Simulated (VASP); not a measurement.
Data:

```xyz
4
Lattice="2.3950 -3.6350 0.0000 2.3950 3.6350 0.0000 0.0000 0.0000 9.7900" Properties=species:S:1:pos:R:3 pbc="T T T"
I      4.0267    -0.0220     8.5937
I      3.1486     0.0000     3.7681
I      1.6756    -0.0011     5.9612
I      0.7291     0.0232     1.2570
```

All values below come from PBE GGA, VASP's PBE PAW potentials (set 64) (plane waves; VASP). Run with 300 eV cut-off, 6×6×3 Γ-centred mesh, Fermi-Dirac smearing of 0.020 eV, potentials I.

Which forces act on the atoms, in eV/Å?

| atom | Fx | Fy | Fz |
|---|---|---|---|
| I1 | 0.214 | 0.030 | 0.361 |
| I2 | 0.636 | 0.011 | -1.152 |
| I3 | -0.628 | -0.009 | 1.238 |
| I4 | -0.222 | -0.031 | -0.447 |

Give the stress tensor in GPa (positive for a compressed cell).

```
 0.61  -0.01  -2.20
-0.01   1.30  -0.02
-2.20  -0.02   0.93
```
The pressure is its mean diagonal, 0.94 GPa.

The structure is a typed I crystal. The cell was not relaxed at this level, atoms are displaced from their ideal sites.
